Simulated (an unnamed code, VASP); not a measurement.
**H51C25S10N15O23F10: VASP beside the unnamed code**

One calculation is typed for both programs; each brings its own data sets. How far apart do they land? The cell is taken from a series of runs on this material, whose earlier steps may have relaxed, scaled, displaced or heated it; both programs get it as it stands.

Main program and level: unnamed code; plane waves, with VASP 6.6.1 beside it; PBEsol.

## 1. The starting structure

The cell holds 134 atoms: 25 C, 15 N, 51 H, 10 S, 23 O and 10 F. Cell: a = 11.759 Å, b = 11.759 Å, c = 11.759 Å, α = 90.0°, β = 90.0°, γ = 90.0°.

## 2. VASP: single point, PBEsol

With cell and atoms fixed, the geometry can't cause a difference; cores, projectors, grids and the points listed under the comparison can.

Lines of VASP's logs that name or quote its potential files are left out.

INCAR reads:

```
SYSTEM = H51C25S10N15O23F10
PREC = Accurate
ENCUT = 600
EDIFF = 1E-06
NELM = 120
ISMEAR = 0
SIGMA = 0.01
LREAL = Auto
ALGO = Normal
GGA = PS
NBANDS = 340
LORBIT = 11
LWAVE = .FALSE.
LCHARG = .FALSE.
ISIF = 2
LASPH = .TRUE.
GGA_COMPAT = .FALSE.
EFERMI = MIDGAP
```

POSCAR reads:

```
H51C25S10N15O23F10
1.0
   11.7589400000      0.0000000000      0.0000000000
    0.0000000000     11.7589400000      0.0000000000
    0.0000000000      0.0000000000     11.7589400000
C N H S O F
25 15 51 10 23 10
Direct
    0.2190300000      0.6714600000      0.8538900000
    0.3318400000      0.7138400000      0.6777100000
    0.4286500000      0.7665100000      0.6487900000
    0.5638400000      0.8905200000      0.7634500000
    0.4142100000      0.7607400000      0.8371500000
    0.5730100000      0.1872600000      0.3119800000
    0.4815800000      0.2056500000      0.1190300000
    0.3830600000      0.1630200000      0.0740600000
    0.2008000000      0.0844400000      0.1386200000
    0.3824200000      0.1261300000      0.2556900000
    0.9604800000      0.3971100000      0.5314600000
    0.8001500000      0.5438100000      0.4753300000
    0.7856500000      0.6559300000      0.5023300000
    0.8629600000      0.7917400000      0.6480200000
    0.9243500000      0.5896300000      0.6083300000
    0.2213700000      0.3315200000      0.8373600000
    0.3925600000      0.4364800000      0.9109500000
    0.4912700000      0.4764800000      0.8654000000
    0.5743300000      0.4798100000      0.6648300000
    0.3922900000      0.4060000000      0.7252400000
    0.0489700000      0.7531200000      0.2826400000
    0.8876100000      0.8939000000      0.3300900000
    0.8523300000      0.9924200000      0.2902700000
    0.8778400000      0.0951500000      0.1003100000
    0.9598800000      0.9111300000      0.1588900000
    0.3199700000      0.7158900000      0.7923000000
    0.4856000000      0.7915200000      0.7528300000
    0.4855700000      0.1556500000      0.2290000000
    0.3162500000      0.1225200000      0.1608500000
    0.8906500000      0.5058300000      0.5358000000
[... 98 atom lines left out ...]
    0.1120700000      0.2362300000      0.5158200000
    0.2623700000      0.9554100000      0.6965300000
    0.7968900000      0.0447700000      0.7933900000
    0.7440100000      0.0752300000      0.5420700000
    0.4113400000      0.3347500000      0.4696600000
    0.1861300000      0.3119200000      0.3174600000
```

KPOINTS reads:

```
Automatic mesh
0
Gamma
1 1 1
0 0 0
```

Potentials, in the order of the species: C, N, H, S, O and F (PBE family, release 64).

Run with:

```sh
$ export OMP_NUM_THREADS=3
$ mpirun -np 1 vasp_gam
```

Numbers of over 12 decimals in the logs are rounded to 6 here.

What it wrote:

```text
[banner, memory and clock lines left out]
running    1 mpi-ranks, on    1 nodes
[...]
Offloading initialized ...    1 GPUs detected
[...]
|                                                                             |
|               ----> ADVICE to this user running VASP <----                  |
|                                                                             |
|     You enforced a specific xc type in the INCAR file but a different       |
|     [... a line on the potential file left out ...]
|     I HOPE YOU KNOW WHAT YOU ARE DOING!                                     |
|                                                                             |

 LDA part: xc-table for (Slater+PW92), standard interpolation
 POSCAR, INCAR and KPOINTS ok, starting setup
[...]
entering main loop
       N       E                     dE             d eps       ncg     rms          rms(c)
DAV:   1     0.459913639543E+04    0.45991E+04   -0.29655E+05   696   0.154E+03
DAV:   2    -0.386822269593E+03   -0.49860E+04   -0.47699E+04   852   0.355E+02
DAV:   3    -0.854841226914E+03   -0.46802E+03   -0.46369E+03   824   0.115E+02
DAV:   4    -0.865541673267E+03   -0.10700E+02   -0.10631E+02   840   0.187E+01
[...]
DAV:  17    -0.790111272143E+03    0.67993E-06   -0.75729E-05   840   0.222E-02    0.118E-02
DAV:  18    -0.790111269078E+03    0.30647E-05   -0.82524E-06   808   0.104E-02    0.701E-03
DAV:  19    -0.790111269279E+03   -0.20120E-06   -0.49710E-06   792   0.610E-03
   1 F= -.79011127E+03 E0= -.79011127E+03  d E =0.000000E+00
```

OUTCAR, selected parts (step 2):

```text
  FREE ENERGIE OF THE ION-ELECTRON SYSTEM (eV)
  ---------------------------------------------------
  free  energy   TOTEN  =      -790.1112692795 eV

  energy  without entropy=     -790.1112692795  energy(sigma->0) =     -790.11126928
```

The run ends at a pressure of -0.40 GPa, with forces up to 5.7 eV/Å.

## 3. The unnamed code: single point, PBEsol

The unnamed code runs on its default PAW (the set named soft_2) files.

The same cell, functional and mesh now go to the unnamed code, which takes its cutoff from its data sets.

input.yaml reads:

```yaml
crystal:
  lattice:
    - [11.75894, 0.0, 0.0]
    - [0.0, 11.75894, 0.0]
    - [0.0, 0.0, 11.75894]
  atoms:
    - { symbol: C, position: [0.21903, 0.67146, 0.85389] }
    - { symbol: "N", position: [0.31997, 0.71589, 0.7923] }
    - { symbol: C, position: [0.33184, 0.71384, 0.67771] }
    - { symbol: C, position: [0.42865, 0.76651, 0.64879] }
    - { symbol: "N", position: [0.4856, 0.79152, 0.75283] }
    - { symbol: C, position: [0.56384, 0.89052, 0.76345] }
    - { symbol: C, position: [0.41421, 0.76074, 0.83715] }
    - { symbol: H, position: [0.2409, 0.66278, 0.94688] }
    - { symbol: H, position: [0.20056, 0.57697, 0.82876] }
    - { symbol: H, position: [0.15346, 0.733, 0.83464] }
    - { symbol: H, position: [0.27003, 0.68684, 0.61594] }
    - { symbol: H, position: [0.4564, 0.77891, 0.56463] }
    - { symbol: H, position: [0.56412, 0.92484, 0.67132] }
    - { symbol: H, position: [0.65202, 0.86735, 0.77978] }
    - { symbol: H, position: [0.5367, 0.9634, 0.81265] }
    - { symbol: H, position: [0.42329, 0.77961, 0.92646] }
    - { symbol: C, position: [0.57301, 0.18726, 0.31198] }
    - { symbol: "N", position: [0.48557, 0.15565, 0.229] }
    - { symbol: C, position: [0.48158, 0.20565, 0.11903] }
    - { symbol: C, position: [0.38306, 0.16302, 0.07406] }
    - { symbol: "N", position: [0.31625, 0.12252, 0.16085] }
    - { symbol: C, position: [0.2008, 0.08444, 0.13862] }
    - { symbol: C, position: [0.38242, 0.12613, 0.25569] }
    - { symbol: H, position: [0.64087, 0.12357, 0.34027] }
    - { symbol: H, position: [0.53751, 0.22083, 0.38687] }
    - { symbol: H, position: [0.62346, 0.25429, 0.2673] }
    - { symbol: H, position: [0.54569, 0.24792, 0.0803] }
    - { symbol: H, position: [0.36141, 0.17039, 0.98258] }
    - { symbol: H, position: [0.16649, 0.13254, 0.06555] }
    - { symbol: H, position: [0.14729, 0.11787, 0.20304] }
    - { symbol: H, position: [0.1944, 0.99511, 0.1218] }
    - { symbol: H, position: [0.34716, 0.09239, 0.33614] }
    - { symbol: C, position: [0.96048, 0.39711, 0.53146] }
    - { symbol: "N", position: [0.89065, 0.50583, 0.5358] }
    - { symbol: C, position: [0.80015, 0.54381, 0.47533] }
    - { symbol: C, position: [0.78565, 0.65593, 0.50233] }
    - { symbol: "N", position: [0.85409, 0.68337, 0.58925] }
    - { symbol: C, position: [0.86296, 0.79174, 0.64802] }
    - { symbol: C, position: [0.92435, 0.58963, 0.60833] }
    - { symbol: H, position: [0.93542, 0.3443, 0.60926] }
    - { symbol: H, position: [0.04624, 0.41647, 0.52205] }
    - { symbol: H, position: [0.93342, 0.34739, 0.45819] }
    - { symbol: H, position: [0.75451, 0.48703, 0.41466] }
    - { symbol: H, position: [0.72264, 0.71497, 0.46747] }
    - { symbol: H, position: [0.95247, 0.81558, 0.6605] }
    - { symbol: H, position: [0.82746, 0.78253, 0.74064] }
    - { symbol: H, position: [0.81911, 0.86293, 0.60716] }
    - { symbol: H, position: [0.00299, 0.59169, 0.66025] }
    - { symbol: C, position: [0.22137, 0.33152, 0.83736] }
    - { symbol: "N", position: [0.32897, 0.39312, 0.82198] }
    - { symbol: C, position: [0.39256, 0.43648, 0.91095] }
    - { symbol: C, position: [0.49127, 0.47648, 0.8654] }
    - { symbol: "N", position: [0.49686, 0.44206, 0.75354] }
    - { symbol: C, position: [0.57433, 0.47981, 0.66483] }
    - { symbol: C, position: [0.39229, 0.406, 0.72524] }
    - { symbol: H, position: [0.20923, 0.33481, 0.9309] }
    - { symbol: H, position: [0.22499, 0.24454, 0.80411] }
    - { symbol: H, position: [0.15423, 0.38278, 0.79349] }
    - { symbol: H, position: [0.35563, 0.44126, 0.99641] }
    - { symbol: H, position: [0.56893, 0.50704, 0.90935] }
    - { symbol: H, position: [0.53637, 0.44038, 0.58557] }
    - { symbol: H, position: [0.66128, 0.44513, 0.68782] }
    - { symbol: H, position: [0.56941, 0.57457, 0.64836] }
    - { symbol: H, position: [0.37795, 0.3672, 0.6443] }
    - { symbol: C, position: [0.04897, 0.75312, 0.28264] }
    - { symbol: "N", position: [0.95655, 0.83632, 0.2455] }
    - { symbol: C, position: [0.88761, 0.8939, 0.33009] }
    - { symbol: C, position: [0.85233, 0.99242, 0.29027] }
    - { symbol: "N", position: [0.89507, 0.00128, 0.17657] }
    - { symbol: C, position: [0.87784, 0.09515, 0.10031] }
    - { symbol: C, position: [0.95988, 0.91113, 0.15889] }
    - { symbol: H, position: [0.08431, 0.78962, 0.35858] }
    - { symbol: H, position: [0.11344, 0.74035, 0.2162] }
    - { symbol: H, position: [0.00331, 0.67285, 0.2929] }
    - { symbol: H, position: [0.87628, 0.85119, 0.41433] }
    - { symbol: H, position: [0.80575, 0.05698, 0.33047] }
    - { symbol: H, position: [0.78835, 0.11388, 0.09515] }
    - { symbol: H, position: [0.9128, 0.07835, 0.01658] }
    - { symbol: H, position: [0.92892, 0.17227, 0.13466] }
    - { symbol: H, position: [0.00529, 0.90528, 0.08038] }
    - { symbol: "N", position: [0.54242, 0.71001, 0.23427] }
    - { symbol: S, position: [0.52047, 0.67743, 0.10962] }
    - { symbol: O, position: [0.59531, 0.73916, 0.03217] }
    - { symbol: O, position: [0.40458, 0.68258, 0.07677] }
    - { symbol: F, position: [0.57313, 0.55617, 0.10892] }
    - { symbol: S, position: [0.54895, 0.82287, 0.30232] }
    - { symbol: O, position: [0.59447, 0.79592, 0.41545] }
    - { symbol: O, position: [0.58964, 0.91563, 0.23709] }
    - { symbol: F, position: [0.41803, 0.84584, 0.32166] }
    - { symbol: "N", position: [0.88107, 0.43282, 0.02059] }
    - { symbol: S, position: [0.85105, 0.43086, 0.15031] }
    - { symbol: O, position: [0.75065, 0.36122, 0.1694] }
    - { symbol: O, position: [0.86673, 0.54244, 0.20118] }
    - { symbol: F, position: [0.96095, 0.35631, 0.20668] }
    - { symbol: S, position: [0.92526, 0.52465, 0.9365] }
    - { symbol: O, position: [0.97056, 0.62204, 0.9887] }
    - { symbol: O, position: [0.97824, 0.47103, 0.84174] }
    - { symbol: F, position: [0.80796, 0.58178, 0.87412] }
    - { symbol: "N", position: [0.09427, 0.07423, 0.62131] }
    - { symbol: S, position: [0.1336, 0.10596, 0.49395] }
    - { symbol: O, position: [0.06194, 0.06671, 0.40827] }
    - { symbol: O, position: [0.25984, 0.10334, 0.47925] }
    - { symbol: F, position: [0.11207, 0.23623, 0.51582] }
    - { symbol: S, position: [0.12583, 0.95367, 0.67122] }
    - { symbol: O, position: [0.07492, 0.93425, 0.78222] }
    - { symbol: O, position: [0.12749, 0.87266, 0.57514] }
    - { symbol: F, position: [0.26237, 0.95541, 0.69653] }
    - { symbol: "N", position: [0.81754, 0.22462, 0.67781] }
    - { symbol: S, position: [0.80795, 0.18099, 0.80649] }
    - { symbol: O, position: [0.70142, 0.20773, 0.86062] }
    - { symbol: O, position: [0.91694, 0.20323, 0.85507] }
    - { symbol: F, position: [0.79689, 0.04477, 0.79339] }
    - { symbol: S, position: [0.72028, 0.20853, 0.58217] }
    - { symbol: O, position: [0.59839, 0.20155, 0.60717] }
    - { symbol: O, position: [0.7659, 0.26997, 0.48673] }
    - { symbol: F, position: [0.74401, 0.07523, 0.54207] }
    - { symbol: "N", position: [0.33729, 0.44703, 0.29505] }
    - { symbol: S, position: [0.38806, 0.46176, 0.41344] }
    - { symbol: O, position: [0.3103, 0.50646, 0.4956] }
    - { symbol: O, position: [0.50357, 0.49511, 0.40978] }
    - { symbol: F, position: [0.41134, 0.33475, 0.46966] }
    - { symbol: S, position: [0.21759, 0.41614, 0.24343] }
    - { symbol: O, position: [0.13093, 0.49355, 0.25912] }
    - { symbol: O, position: [0.24735, 0.36599, 0.13294] }
    - { symbol: F, position: [0.18613, 0.31192, 0.31746] }
    - { symbol: O, position: [0.43192, 0.14403, 0.82193] }
    - { symbol: H, position: [0.51459, 0.14347, 0.82581] }
    - { symbol: H, position: [0.41181, 0.12265, 0.747] }
    - { symbol: O, position: [0.61001, 0.0034, 0.01295] }
    - { symbol: H, position: [0.59706, 0.95875, 0.08558] }
    - { symbol: H, position: [0.6908, 0.98363, 0.00119] }
    - { symbol: O, position: [0.81046, 0.82149, 0.97153] }
    - { symbol: H, position: [0.86713, 0.76224, 0.9753] }
    - { symbol: H, position: [0.74921, 0.77472, 0.00567] }
kpoints:
  mp_grid: { grid: [1, 1, 1] }
hamiltonian:
  xc: pbesol
scf:
  occupations: { method: fixed }
output:
  forces: true
  stress: true
  populations: intrinsic
  dos:
    method: { smearing: { sigma: 0.15 } }
    de: 0.1
    projected: { site_lists: { C: [C], F: [F], H: [H], "N": ["N"], O: [O] } }
  eigenvalues: true
  write_density: true
  write_potential: true
  volumetric_format: npy
```

Run with:

```sh
$ dft run input.yaml --threads 4 --pin off --max-ram 8192MiB --backend cpu --events-out ev --progress --plain --runs-dir out
```

What it wrote:

```text
Engine: dft, aarch64-unknown-linux-gnu
Pseudopotentials: kind: paw
Pseudopotential: C, paw, valence charge 4, recommended cutoff 420 eV (normal), C.paw
Pseudopotential: N, paw, valence charge 5, recommended cutoff 420 eV (normal), N.paw
Pseudopotential: H, paw, valence charge 1, recommended cutoff 420 eV (normal), H.paw
Pseudopotential: S, paw, valence charge 6, recommended cutoff 420 eV (normal), S.paw
Pseudopotential: O, paw, valence charge 6, recommended cutoff 420 eV (normal), O.paw
Pseudopotential: F, paw, valence charge 7, recommended cutoff 420 eV (normal), F.paw
Functional definition: PBEsol
  exchange = pbesol_x
  correlation = pbesol_c
Crystal: 134 atoms, lattice volume = 1625.940 Å³
Basis set: ecut = 420 eV, 31799 PW (Γ), exchange–correlation on 160×160×160 points (8 copies of the dense FFT grid, shifted against one another)
Bands: 381, of which v1, the nominal top of the filled ones, is band 247 counted from 1 (246 counted from 0)
Symmetry: 1 space group operations
Space group: P1 (ITA 1), of the structure as read, at distance tolerance 1.2e-4 Å
k-points: 1
Non-local potential: C, projectors of the file, l = 0: 2, l = 1: 2, l = 2: 1
Non-local potential: N, projectors of the file, l = 0: 2, l = 1: 2, l = 2: 1
Non-local potential: H, projectors of the file, l = 0: 2, l = 1: 1
Non-local potential: S, projectors of the file, l = 0: 2, l = 1: 2, l = 2: 2
Non-local potential: O, projectors of the file, l = 0: 2, l = 1: 2, l = 2: 1
Non-local potential: F, projectors of the file, l = 0: 2, l = 1: 2, l = 2: 1
PAW form: soft (Blöchl's): semilocal exchange-correlation on the pseudo side does not see the compensation charge
PAW frozen core: C, regenerated for the run's functional, and the local potential with it (the file was generated under x = pbe(κ = 0.804, μ = 0.219515), c = pbe(β = 0.066725))
PAW frozen core: N, regenerated for the run's functional, and the local potential with it (the file was generated under x = pbe(κ = 0.804, μ = 0.219515), c = pbe(β = 0.066725))
PAW frozen core: S, regenerated for the run's functional, and the local potential with it (the file was generated under x = pbe(κ = 0.804, μ = 0.219515), c = pbe(β = 0.066725))
PAW frozen core: O, regenerated for the run's functional, and the local potential with it (the file was generated under x = pbe(κ = 0.804, μ = 0.219515), c = pbe(β = 0.066725))
PAW frozen core: F, regenerated for the run's functional, and the local potential with it (the file was generated under x = pbe(κ = 0.804, μ = 0.219515), c = pbe(β = 0.066725))
PAW one-centre angular grid: C, 110 points (default); XC on 64 Gauss nodes
PAW one-centre angular grid: N, 110 points (default); XC on 64 Gauss nodes
PAW one-centre angular grid: H, 110 points (default); XC on 64 Gauss nodes
PAW one-centre angular grid: S, 110 points (default); XC on 64 Gauss nodes
PAW one-centre angular grid: O, 110 points (default); XC on 64 Gauss nodes
PAW one-centre angular grid: F, 110 points (default); XC on 64 Gauss nodes
Initial density: superposition of atomic densities (neutral atoms: chi_scale 0, normalization atom), corrected by the library's trained network
Initial wavefunctions: pseudopotential atomic-orbital guess
Functional: x = pbesol(κ = 0.804, μ = 0.123457), c = pbesol(β = 0.046)
SCF iter   1: F=—  HF=-42378.246863 eV  |F-HF|=—  |Δ(HF+E_count)|=         —  Δρ=9.08e-3  dr2=1.08e0  ethr=1.77e-3  ⟨swp⟩=5.0  Hψ=1461  notcnv=0  defer=131
preconditioner: auto → Resta (q_TF=auto, 2.237 Å⁻¹)  ε∞=2.6  [insulator: Δε(μ)=3.863 eV  Ē_g=15.805 eV  n_scr=304 (ndim 8)  ℏωp=20.0 eV  f_vac=0.262  ε∞_Penn≈2.6]
SCF iter   2: F=—  HF=-42377.967236 eV  |F-HF|=—  |Δ(HF+E_count)|=   2.80e-1  Δρ=3.09e-3  dr2=1.37e-1  ethr=2.20e-4  ⟨swp⟩=2.0  Hψ=662  notcnv=0  defer=131
SCF iter   3: F=—  HF=-42377.970996 eV  |F-HF|=—  |Δ(HF+E_count)|=   3.76e-3  Δρ=1.47e-3  dr2=3.87e-2  ethr=2.77e-5  ⟨swp⟩=2.0  Hψ=479  notcnv=0  defer=132
SCF iter   4: F=—  HF=-42377.973506 eV  |F-HF|=—  |Δ(HF+E_count)|=   2.51e-3  Δρ=6.15e-4  dr2=6.96e-3  ethr=7.83e-6  ⟨swp⟩=2.0  Hψ=474  notcnv=0  defer=132
SCF iter   5: F=—  HF=-42377.973284 eV  |F-HF|=—  |Δ(HF+E_count)|=   2.22e-4  Δρ=2.44e-4  dr2=1.12e-3  ethr=1.41e-6  ⟨swp⟩=2.0  Hψ=490  notcnv=0  defer=132
SCF iter   6: F=—  HF=-42377.973540 eV  |F-HF|=—  |Δ(HF+E_count)|=   2.55e-4  Δρ=1.17e-4  dr2=2.39e-4  ethr=2.27e-7  ⟨swp⟩=2.0  Hψ=490  notcnv=0  defer=130
SCF iter   7: F=—  HF=-42377.973579 eV  |F-HF|=—  |Δ(HF+E_count)|=   3.96e-5  Δρ=4.50e-5  dr2=3.31e-5  ethr=4.84e-8  ⟨swp⟩=2.0  Hψ=482  notcnv=0  defer=130
SCF iter   8: F=—  HF=-42377.973657 eV  |F-HF|=—  |Δ(HF+E_count)|=   7.81e-5  Δρ=1.67e-5  dr2=4.51e-6  ethr=6.71e-9  ⟨swp⟩=2.0  Hψ=609  notcnv=0  defer=130
[...]
atom 103  F     -0.35075110     0.33718216    -0.59551182
  atom 104  S      0.39544682     0.06544451    -2.30106876
  atom 105  O      0.45842145    -0.10016520    -1.18849522
  atom 106  O     -0.60632601    -0.31025593     1.72842029
  atom 107  F     -0.22090220     0.46441352     0.52878577
  atom 108  N     -1.23386456    -0.22196999    -0.25158235
  atom 109  S     -0.68404718     0.09247672    -1.14979597
  atom 110  O      0.17521304     0.23542885     0.36764546
  atom 111  O     -0.10709130    -0.21250858     0.56988581
  atom 112  F      0.34486599    -0.03884707     0.00684511
  atom 113  S      0.58065653    -1.37834943     0.48507240
  atom 114  O      1.54068828     0.60631180     0.05005714
  atom 115  O     -1.07996243     0.26199186    -0.32000236
  atom 116  F     -0.07346644     0.27232119     0.19166225
  atom 117  N      0.63195012     0.00492468    -0.75763228
  atom 118  S     -0.58813575    -0.90453020     0.49645007
  atom 119  O     -0.54653458     0.79102201     0.86449550
  atom 120  O      1.15597525     1.24387014    -0.42022647
  atom 121  F     -0.73199710    -0.48377818    -0.42112236
  atom 122  S      4.59827090    -2.58912270    -1.83146085
  atom 123  O     -2.52829374     2.72722688     0.21013242
  atom 124  O     -1.29368764     0.96381150     0.83954160
  atom 125  F     -0.70905536    -1.25065378     0.69494881
  atom 126  O      0.08679441     0.32887841     1.25960492
  atom 127  H      0.18074684     0.15607325    -0.05894800
  atom 128  H     -0.16923426    -0.34767801    -1.29494869
  atom 129  O      0.67969180    -0.87976826     1.31787073
  atom 130  H     -0.08434993     0.73862958    -1.11919279
  atom 131  H     -0.51796473     0.06132953    -0.36368216
  atom 132  O     -0.61115459    -0.35776020     0.42714807
  atom 133  H      1.02782332    -0.23535776    -0.27112080
  atom 134  H     -0.48306278     0.68458067    -0.22184840
  max |Σ_I F_I| component: 9.88e-5 eV/Å
--- Stress (GPa, compression-positive) ---
        0.024326       0.414667      -0.515543
        0.414667       0.196349       0.610484
       -0.515543       0.610484      -0.514419
  P = ⅓ Tr σ = -0.0979 GPa (-0.979 kbar)
--- Band table (eV) ---
  k-point 0: bands = [... 243 lower, -0.3944, -0.3391, -0.1879, -0.0992, 3.6805, 3.8636, 3.9142, 3.9673, ... 130 higher]
--- intrinsic populations: 134 sites ---
  site symbol       q [e]
     0      C      4.4202
     1      N      4.9915
     2      C      4.1244
     3      C      4.1348
     4      N      5.0201
     5      C      4.4268
     6      C      3.9721
     7      H      0.7784
     8      H      0.8164
     9      H      0.7768
    10      H      0.7602
    11      H      0.7591
    12      H      0.8036
    13      H      0.7860
    14      H      0.7827
    15      H      0.7589
    16      C      4.4396
    17      N      4.9821
    18      C      4.1362
    19      C      4.1015
    20      N      5.0010
    21      C      4.4646
    22      C      3.9835
    23      H      0.8189
[...]
126      H      0.5940
   127      H      0.5845
   128      O      6.7999
   129      H      0.6285
   130      H      0.6196
   131      O      6.8270
   132      H      0.6143
   133      H      0.6117
  spilling = 0.000000 (of n_electrons = 494.000000)
```

Wall time 22 s (4 threads of Arm Neoverse V2, shared host); peak memory 2.1 GiB.

[end of part 1 of 2]

[Lines on the potential files, build, host, timing and source positions are cut from VASP's logs without a mark.]

[Logs are printed without paths, hosts, clocks, repeated set-up lines and the standing remarks that a program may print on its own settings, such as how far it seeks lower states.]

[Hosts, paths, dates, database ids (printed as entryN), source tags and the programs' standing remarks are cut or masked in the printed files.]

[VASP runs that did not converge can be left out without a line of their own.]
